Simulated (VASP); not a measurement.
A 71-atom supercell of SiC (4h) holds C vacancy in charge state +2. It is relaxed with PBE in two spin states: without spin polarisation (0 μB) and with the total moment held at 2 μB. The energies compared are single points at these PBE geometries, computed with HSE06 screened hybrid, VASP's PBE PAW potentials (set 64) (plane waves; VASP). Numerical set-up: PREC = Normal, LREAL = Auto, ISYM = 0, NELECT = 282.0, EDIFF = 1E-5, 400 eV cut-off, 1×1×1 Γ-centred mesh, Gaussian smearing of 0.050 eV, potentials Si C.

The cell is charged, with a uniform compensating background. The supercell is sampled at Γ alone, which is coarse: total energies, pressure and levels can be off, energies of defects by several tenths of an eV.

Question: Which spin state lies lower, and by how much?

Answer: The state with 0 μB lies lower, by 2.08 eV.

The cell is a supercell with a defect, built from SiC (4h). The cell's shape and the atoms' positions come from PBE relaxations, so the atoms aren't relaxed in HSE06.
